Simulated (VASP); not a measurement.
Output of a VASP run:

**OUTCAR**
```
 ion  position               nearest neighbor table
   1  0.000  0.000  0.000-   2 2.90   2 2.90   2 2.90   2 2.90   2 2.90   2 2.90
   2  0.500  0.500  0.500-   1 2.90   1 2.90   1 2.90   1 2.90   1 2.90   1 2.90
  LATTYP: Found a face centered cubic cell.
 ALAT       =     5.7968414322
 Subroutine PRICEL returns:
 Original cell was already a primitive cell.
 Subroutine GETGRP returns: Found 48 space group operations
The static configuration has the point symmetry O_h .
The dynamic configuration has the point symmetry O_h .
 Subroutine INISYM returns: Found 48 space group operations
 Subroutine IBZKPT returns following result:
 Found     35 irreducible k-points:

 Following reciprocal coordinates:
            Coordinates               Weight
  0.000000  0.000000  0.000000      1.000000
  0.111111  0.000000  0.000000      8.000000
  0.222222  0.000000  0.000000      8.000000
  0.333333  0.000000  0.000000      8.000000
  0.444444  0.000000  0.000000      8.000000
  0.111111  0.111111  0.000000      6.000000
  0.222222  0.111111  0.000000     24.000000
  0.333333  0.111111  0.000000     24.000000
  0.444444  0.111111  0.000000     24.000000
 -0.444444  0.111111  0.000000     24.000000
 -0.333333  0.111111  0.000000     24.000000
 -0.222222  0.111111  0.000000     24.000000
 -0.111111  0.111111  0.000000     12.000000
  0.222222  0.222222  0.000000      6.000000
  0.333333  0.222222  0.000000     24.000000
  0.444444  0.222222  0.000000     24.000000
 -0.444444  0.222222  0.000000     24.000000
 -0.333333  0.222222  0.000000     24.000000
 -0.222222  0.222222  0.000000     12.000000
  0.333333  0.333333  0.000000      6.000000
  0.444444  0.333333  0.000000     24.000000
 -0.444444  0.333333  0.000000     24.000000
 -0.333333  0.333333  0.000000     12.000000
  0.444444  0.444444  0.000000      6.000000
 -0.444444  0.444444  0.000000     12.000000
  0.333333  0.222222  0.111111     24.000000
  0.444444  0.222222  0.111111     48.000000
 -0.444444  0.222222  0.111111     48.000000
  0.444444  0.333333  0.111111     24.000000
 -0.444444  0.333333  0.111111     48.000000
 -0.333333  0.333333  0.111111     48.000000
 -0.222222  0.333333  0.111111     24.000000
 -0.444444  0.444444  0.111111     24.000000
 -0.333333  0.444444  0.111111     24.000000
 -0.333333  0.444444  0.222222     24.000000
   k-points           NKPTS =     35   k-points in BZ     NKDIM =     35   number of bands    NBANDS=     11
   number of dos      NEDOS =    601   number of ions     NIONS =      2
   total plane-waves  NPLWV =  27000
   dimension x,y,z NGX =    30 NGY =   30 NGZ =   30
   dimension x,y,z NGXF=    60 NGYF=   60 NGZF=   60
   ions per type =               1   1
   PREC   = accura    normal or accurate (medium, high low for compatibility)
   ISTART =      0    job   : 0-new  1-cont  2-samecut
   ICHARG =      2    charge: 1-file 2-atom 10-const
   ISPIN  =      1    spin polarized calculation?
   LNONCOLLINEAR =      F non collinear calculations
   LSORBIT =      F    spin-orbit coupling
   INIWAV =      1    electr: 0-lowe 1-rand  2-diag
   ENCUT  =  520.0 eV  38.22 Ry    6.18 a.u.   7.62  7.62  7.62*2*pi/ulx,y,z
   NELM   =    100;   NELMIN=  2; NELMDL= -5     # of ELM steps
   EDIFF  = 0.1E-06   stopping-criterion for ELM
   LREAL  =      F    real-space projection
   NLSPLINE    = F    spline interpolate recip. space projectors
   LMAXMIX     =    6 max onsite mixed and CHGCAR
   VOSKOWN=      0    Vosko Wilk Nusair interpolation
   EDIFFG = 0.1E-05   stopping-criterion for IOM
   NSW    =      0    number of steps for IOM
   NBLOCK =      1;   KBLOCK =      1    inner block; outer block
   IBRION =     -1    ionic relax: 0-MD 1-quasi-New 2-CG
   NFREE  =      0    steps in history (QN), initial steepest desc. (CG)
   ISIF   =      2    stress and relaxation
   ISYM   =      2    0-nonsym 1-usesym 2-fastsym
   TEIN   =    0.0    initial temperature
   TEBEG  =    0.0;   TEEND  =   0.0 temperature during run
...
```

**OSZICAR**
```
       N       E                     dE             d eps       ncg     rms          rms(c)
DAV:   1     0.703746623957E+02    0.70375E+02   -0.58392E+03   794   0.112E+03
DAV:   2    -0.482325868211E+01   -0.75198E+02   -0.71732E+02  1159   0.291E+02
DAV:   3    -0.109215845476E+02   -0.60983E+01   -0.60204E+01  1315   0.653E+01
DAV:   4    -0.109999910028E+02   -0.78406E-01   -0.78256E-01  1222   0.671E+00
DAV:   5    -0.110014144891E+02   -0.14235E-02   -0.14229E-02  1167   0.823E-01    0.153E+01
DAV:   6    -0.107806090579E+02    0.22081E+00   -0.66741E-01  1236   0.507E+00    0.103E+01
DAV:   7    -0.108009451479E+02   -0.20336E-01   -0.15523E-01  1318   0.282E+00    0.244E+00
DAV:   8    -0.108011504361E+02   -0.20529E-03   -0.24945E-02  1244   0.109E+00    0.102E-01
DAV:   9    -0.108015786611E+02   -0.42822E-03   -0.71952E-04   972   0.238E-01    0.102E-01
DAV:  10    -0.108019394584E+02   -0.36080E-03   -0.47730E-04   948   0.169E-01    0.502E-02
DAV:  11    -0.108019435602E+02   -0.41017E-05   -0.34597E-05  1262   0.468E-02    0.148E-02
DAV:  12    -0.108019447309E+02   -0.11707E-05   -0.32354E-06   966   0.138E-02    0.894E-03
DAV:  13    -0.108019447146E+02    0.16338E-07   -0.51340E-07  1369   0.648E-03
   1 F= -.10801945E+02 E0= -.10801945E+02  d E =0.000000E+00
```

### OUTCAR
```
------------------------ aborting loop because EDIFF is reached ----------------------------------------
  FORCE on cell =-STRESS in cart. coord.  units (eV):
  Direction    XX          YY          ZZ          XY          YZ          ZX
  --------------------------------------------------------------------------------------
  Total       -0.0002779     -0.0002779     -0.0002779      0.0000000      0.0000000      0.0000000
  in kB       -0.0091415     -0.0091415     -0.0091415      0.0000000      0.0000000      0.0000000
  external PRESSURE =      -0.0091415 kB  Pullay stress =       0.0000000 kB
  volume of cell :       48.70
      direct lattice vectors                 reciprocal lattice vectors
     0.000000000  2.898420716  2.898420716    -0.172507737  0.172507737  0.172507737
     2.898420716  0.000000000  2.898420716     0.172507737 -0.172507737  0.172507737
     2.898420716  2.898420716  0.000000000     0.172507737  0.172507737 -0.172507737
  FREE ENERGIE OF THE ION-ELECTRON SYSTEM (eV)
  ---------------------------------------------------
  free  energy   TOTEN  =       -10.8019447146 eV

  energy  without entropy=      -10.8019447146  energy(sigma->0) =      -10.80194471

 total charge

# of ion       s       p       d       tot
------------------------------------------
    1        0.285   6.691   0.747   7.724
    2        1.311   2.460   0.000   3.770
--------------------------------------------------
tot          1.596   9.151   0.747  11.494
```
(Selected blocks of OUTCAR.)

**POSCAR**
```
EuS
1
    0.0000000000     2.8984207161     2.8984207161
    2.8984207161     0.0000000000     2.8984207161
    2.8984207161     2.8984207161     0.0000000000
Eu S
1 1
Direct
  0.0000000000   0.0000000000   0.0000000000
  0.5000000000   0.5000000000   0.5000000000
```

Q: Reconstruct the remaining input files.

A: One answer among several that fit: the input of the run itself, AM05 GGA, plane waves, VASP's PBE PAW potentials (set 64).

INCAR:
```
ALGO=Normal
EDIFF=1E-7
ENCUT=520
GGA=AM
ISIF=2
ISMEAR=-5
LASPH=.True.
LCHARG=.True.
LMAXMIX=6
LORBIT=11
LREAL=.False.
LWAVE=.False.
NEDOS=601
NELM=100
PREC=Accurate
SYSTEM=EuS
```

### KPOINTS
```
Automatic mesh
0
Gamma
9 9 9
0 0 0
```

POTCAR, in this order: Eu_2 S (PBE.64 set). Program: vasp_std.

The 4f electrons are frozen in the core of the lanthanide potential, so 4f levels, which can set the real gap, and their magnetism are missing.

The compound is EuS in the rock salt structure. It was relaxed first, which changed the volume by -8 %.
